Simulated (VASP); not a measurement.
VASP ran on this input.

### INCAR
```
SYSTEM = PdIn
PREC = Accurate
ENCUT = 400
EDIFF = 1E-6
NELM = 100
ALGO = Normal
LREAL = .FALSE.
LASPH = .TRUE.
ISMEAR = 1
SIGMA = 0.1
GGA = PE
LMAXMIX = 4
LWAVE = .FALSE.
LCHARG = .FALSE.
ISIF = 2
IBRION = 2
NSW = 40
EDIFFG = -0.01
```

**KPOINTS**
```
Automatic mesh
0
Gamma
9 9 9
0 0 0
```

### POSCAR
```
PdIn
1
    3.2500000000     0.0000000000     0.0000000000
    0.0000000000     3.2500000000     0.0000000000
    0.0000000000     0.0000000000     3.2500000000
In Pd
1 1
Selective dynamics
Direct
  0.5369230769   0.5153846154   0.5000000000 F F F
  0.0000000000   0.0000000000   0.0000000000 F F F
```

POTCAR, in this order: In_d Pd (PBE.64 set). Program: vasp_std.

Q: Does this input run properly? What does VASP do?

A: There is a fault: selective dynamics freezes every atom. The run ends without an error. Against the sound run, the energy per atom (σ→0) rises by 0.020 eV/atom; the pressure rises by 0.92 GPa; the largest force increases by 0.625 eV/Å.

**standard output**
```
 POSCAR found type information on POSCAR InPd
 POSCAR found :  2 types and       2 ions
 Reading from existing POTCAR
 Reading from existing POTCAR
 LDA part: xc-table for (Slater+PW92), standard interpolation
 POSCAR, INCAR and KPOINTS ok, starting setup
 WAVECAR not read
 entering main loop
       N       E                     dE             d eps       ncg     rms          rms(c)
DAV:   1     0.144413077004E+03    0.14441E+03   -0.97944E+03  6326   0.168E+03
DAV:   2    -0.232206778796E+01   -0.14674E+03   -0.14292E+03  6409   0.372E+02
DAV:   3    -0.876548512083E+01   -0.64434E+01   -0.64126E+01  7732   0.859E+01
DAV:   4    -0.887607932487E+01   -0.11059E+00   -0.11058E+00  7406   0.106E+01
DAV:   5    -0.888154613001E+01   -0.54668E-02   -0.54667E-02  9244   0.210E+00    0.691E+00
DAV:   6    -0.870560116432E+01    0.17594E+00   -0.41181E-01  7172   0.999E+00    0.329E+00
DAV:   7    -0.866777763373E+01    0.37824E-01   -0.75829E-02  8194   0.550E+00    0.139E+00
DAV:   8    -0.866138067345E+01    0.63970E-02   -0.18708E-02  6983   0.140E+00    0.403E-01
DAV:   9    -0.866063770464E+01    0.74297E-03   -0.19044E-03  7991   0.774E-01    0.623E-02
DAV:  10    -0.866064069965E+01   -0.29950E-05   -0.52214E-05  8399   0.120E-01    0.263E-02
DAV:  11    -0.866064125153E+01   -0.55188E-06   -0.58914E-06  7074   0.241E-02
   1 F= -.86606413E+01 E0= -.86612686E+01  d E =-.866064E+01
 curvature:   0.00 expect dE= 0.000E+00 dE for cont linesearch  0.000E+00
 trial: gam= 0.00000 g(F)=  0.000E+00 g(S)=  0.000E+00 ort = 0.000E+00 (trialstep = 0.100E+01)
 search vector abs. value=  0.100E-09
 reached required accuracy - stopping structural energy minimisation
```

**OUTCAR**
```
------------------------ aborting loop because EDIFF is reached ----------------------------------------
  FORCE on cell =-STRESS in cart. coord.  units (eV):
  Direction    XX          YY          ZZ          XY          YZ          ZX
  --------------------------------------------------------------------------------------
  Total        1.4801653      1.5910126      1.6153400      0.1328693      0.0000000      0.0000000
  in kB       69.0829256     74.2564399     75.3918576      6.2013341      0.0000000      0.0000000
  external PRESSURE =      72.9104077 kB  Pullay stress =       0.0000000 kB
  volume of cell :       34.33
      direct lattice vectors                 reciprocal lattice vectors
     3.250000000  0.000000000  0.000000000     0.307692308  0.000000000  0.000000000
     0.000000000  3.250000000  0.000000000     0.000000000  0.307692308  0.000000000
     0.000000000  0.000000000  3.250000000     0.000000000  0.000000000  0.307692308
 POSITION                                       TOTAL-FORCE (eV/Angst)
 -----------------------------------------------------------------------------------
      1.74500      1.67500      1.62500        -0.576372     -0.253108      0.000000
      0.00000      0.00000      0.00000         0.576372      0.253108      0.000000
 -----------------------------------------------------------------------------------
    total drift:                               -0.000306     -0.000298     -0.000008
  FREE ENERGIE OF THE ION-ELECTRON SYSTEM (eV)
  ---------------------------------------------------
  free  energy   TOTEN  =        -8.6606412515 eV

  energy  without entropy=       -8.6625233862  energy(sigma->0) =       -8.66126863

 reached required accuracy - stopping structural energy minimisation
```
(Selected blocks of OUTCAR.)

To mend it, correct POSCAR.
### POSCAR
```
PdIn
1
    3.2500000000     0.0000000000     0.0000000000
    0.0000000000     3.2500000000     0.0000000000
    0.0000000000     0.0000000000     3.2500000000
In Pd
1 1
Direct
  0.5369230769   0.5153846154   0.5000000000
  0.0000000000   0.0000000000   0.0000000000
```
The mended run (PBE GGA, plane waves, VASP's PBE PAW potentials (set 64)) converges, and its OSZICAR ends with
```
   5 F= -.87011256E+01 E0= -.87017820E+01  d E =-.118628E-04
```

The compound is PdIn in the CsCl type structure. The cell was not relaxed at this level, atoms are displaced from their ideal sites. The electron count is odd and the run is not spin-polarised, which forces a metal.
